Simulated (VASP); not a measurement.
# ScHCl₂O: screened Coulomb integrals of an active space by constrained RPA

ScHCl₂O, molecule in box, 5 atoms in the cell. PBE, constrained RPA for the effective Coulomb interaction; PAW potentials O_GW, Sc_sv_GW, Cl_GW, H_GW (PBE set).

Room added around the molecule (Å): 8; Target states: HOMO-1 to LUMO+1; Empty bands asked for: 410; Cutoff of the response function (eV): 80.

## Input

INCAR.step1:
```
ENCUT = 420 ; PREC = Accurate
ISMEAR = -1 ; SIGMA = 0.02
LASPH = T ; EDIFF = 1E-7
GGA = PE ; ALGO = Normal
NELM = 150 ; LWAVE = T
LCHARG = F
```

INCAR.step2, as INCAR.step1 but for:
```
- NELM = 150
+ NELM = 40
+ NELMIN = 12
+ NBANDS = 426
+ LOPTICS = T
```

INCAR.step3:
```
ALGO     = CRPA           # electronic algorithm
ENCUT    = 420            # plane-wave cutoff, eV
ENCUTGW  = 80             # cutoff of the response function
GGA      = PE             # functional
ISMEAR   = -1             # smearing method
LASPH    = T              # aspherical terms in the spheres
LCHARG   = F              # write CHGCAR
LOCALIZED_BASIS= BLOCH        
LWAVE    = F              # write WAVECAR
NBANDS   = 428            # bands
NCRPA_BANDS= 15 16 17 18  
NTARGET_STATES= 15 16 17 18  
PREC     = Accurate       # precision mode
PRECFOCK = Fast         
SIGMA    = 0.02           # smearing width, eV
```

KPOINTS:
```
k-points
0
Gamma
  1 1 1
```

POSCAR:
```
ScHCl2O
1.0
   10.9400000000      0.0000000000      0.0000000000
    0.0000000000     12.3800000000      0.0000000000
    0.0000000000      0.0000000000     10.0600000000
O Sc Cl H
1 1 2 1
Direct
    0.6010557600      0.6087802900      0.5744831000
    0.5373994500      0.4777302100      0.5283300100
    0.6308180900      0.3229159900      0.6022167000
    0.3654433300      0.4711308600      0.3977833000
    0.6345566700      0.6770840100      0.5988767400
```

Commands (each step's output is kept before the next begins):
```
cat potpaw_PBE.64/O_GW/POTCAR potpaw_PBE.64/Sc_sv_GW/POTCAR potpaw_PBE.64/Cl_GW/POTCAR potpaw_PBE.64/H_GW/POTCAR > POTCAR
cp INCAR.step1 INCAR
mpirun -np 4 vasp_std > vasp.out
cp INCAR.step2 INCAR
mpirun -np 4 vasp_std > vasp.out
cp INCAR.step3 INCAR
mpirun -np 4 vasp_std > vasp.out
```

## Result

- Screened Coulomb integral, mean over all pairs of target states (eV): 6.30
- Bare Coulomb integral, mean over all pairs (eV): 8.31
- Screened exchange between different states, mean (eV): 0.15
- Bare exchange between different states, mean (eV): 0.21

Target levels:

| Band | Energy (eV) | Occupation |
|---|---|---|
| 15 | -7.32 | 1.00 |
| 16 | -6.96 | 1.00 |
| 17 | -3.04 | 0.00 |
| 18 | -2.45 | 0.00 |

Screened density-density integrals (eV):

| Band | 15 | 16 | 17 | 18 |
|---|---|---|---|---|
| 15 | 6.61 | 5.98 | 5.49 | 5.86 |
| 16 | 5.98 | 6.50 | 5.38 | 5.72 |
| 17 | 5.49 | 5.38 | 7.70 | 7.37 |
| 18 | 5.86 | 5.72 | 7.37 | 8.41 |

Screened exchange integrals (eV):

| Band | 15 | 16 | 17 | 18 |
|---|---|---|---|---|
| 15 | 6.61 | 0.26 | 0.06 | 0.21 |
| 16 | 0.26 | 6.50 | 0.01 | 0.03 |
| 17 | 0.06 | 0.01 | 7.70 | 0.31 |
| 18 | 0.21 | 0.03 | 0.31 | 8.41 |

Bare density-density integrals (eV):

| Band | 15 | 16 | 17 | 18 |
|---|---|---|---|---|
| 15 | 8.62 | 7.72 | 6.06 | 6.69 |
| 16 | 7.72 | 8.32 | 5.86 | 6.43 |
| 17 | 6.06 | 5.86 | 12.01 | 12.21 |
| 18 | 6.69 | 6.43 | 12.21 | 14.02 |

Limits: another level lies only 0.05 eV from the targets, so small changes of the settings can swap it in.

VASP 6.6.1 took 223 s on 4 cores (Intel Xeon Platinum 8488C (Sapphire Rapids)), a shared host.
